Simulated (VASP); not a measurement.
OSZICAR of a VASP run on Cs (bcc):

**OSZICAR**
```
       N       E                     dE             d eps       ncg     rms          rms(c)
DAV:   1     0.416914094989E+02    0.41691E+02   -0.45277E+03  1664   0.951E+02
DAV:   2     0.174528389598E+01   -0.39946E+02   -0.39330E+02  2360   0.138E+02
DAV:   3     0.922301312276E+00   -0.82298E+00   -0.81471E+00  1864   0.247E+01
DAV:   4     0.920722019879E+00   -0.15793E-02   -0.15794E-02  2784   0.113E+00
DAV:   5     0.920721626023E+00   -0.39386E-06   -0.39508E-06  1936   0.117E-02    0.146E+00
DAV:   6     0.101843608682E+01    0.97714E-01   -0.10246E-01  1752   0.203E+00    0.711E-01
DAV:   7     0.105328834444E+01    0.34852E-01   -0.93786E-02  1952   0.196E+00    0.160E-01
DAV:   8     0.105396498777E+01    0.67664E-03   -0.56318E-04  2240   0.233E-01    0.289E-02
DAV:   9     0.105396095757E+01   -0.40302E-05   -0.75294E-06  2248   0.250E-02    0.108E-02
DAV:  10     0.105396562019E+01    0.46626E-05   -0.58749E-07  1832   0.102E-02    0.512E-04
DAV:  11     0.105396567640E+01    0.56206E-07   -0.23569E-08  1152   0.139E-03
   1 F= 0.57672665E+01 E0= 0.57673450E+01  d E =0.576727E+01
       N       E                     dE             d eps       ncg     rms          rms(c)
DAV:   1     0.102350316420E+01   -0.30462E-01   -0.41362E-02  1664   0.138E+00    0.182E-01
DAV:   2     0.102491455660E+01    0.14114E-02   -0.18276E-03  1768   0.294E-01    0.841E-02
DAV:   3     0.102532357855E+01    0.40902E-03   -0.14510E-03  1856   0.248E-01    0.167E-02
DAV:   4     0.102532652988E+01    0.29513E-05   -0.38927E-06  2040   0.198E-02    0.102E-02
DAV:   5     0.102532832278E+01    0.17929E-05   -0.15495E-06  1760   0.964E-03    0.219E-03
DAV:   6     0.102532823680E+01   -0.85984E-07   -0.22230E-08   880   0.136E-03
   2 F= 0.57673957E+01 E0= 0.57674678E+01  d E =0.129170E-03
       N       E                     dE             d eps       ncg     rms          rms(c)
DAV:   1     0.104353342860E+01    0.18205E-01   -0.18418E-02  1664   0.926E-01    0.122E-01
DAV:   2     0.104416330509E+01    0.62988E-03   -0.80931E-04  1768   0.195E-01    0.561E-02
DAV:   3     0.104434376754E+01    0.18046E-03   -0.64442E-04  1840   0.165E-01    0.113E-02
DAV:   4     0.104434344960E+01   -0.31794E-06   -0.17614E-06  1864   0.133E-02
   3 F= 0.57672249E+01 E0= 0.57673015E+01  d E =-.416055E-04
```

Which electronic solver shows in the log?

It is blocked Davidson (ALGO = Normal, or the opening steps of other solvers). The INCAR had ALGO = Normal.

Can the final energy be trusted as converged?

The calculation finished and met its thresholds. It stopped with EDIFF = 1E-6, NELM = 100, NSW = 40 and EDIFFG = -0.02 after 3 ionic steps (PBEsol GGA, plane waves, VASP's PBE PAW potentials (set 64)).

The solid is Cs in the bcc structure. This run relaxes it under an external pressure of 30 GPa, so F and E0 in the log include the PV term and are enthalpies. Real caesium leaves bcc far below this pressure, so the cell is hypothetical. Symmetry was kept, so distortions that lower it aren't found.
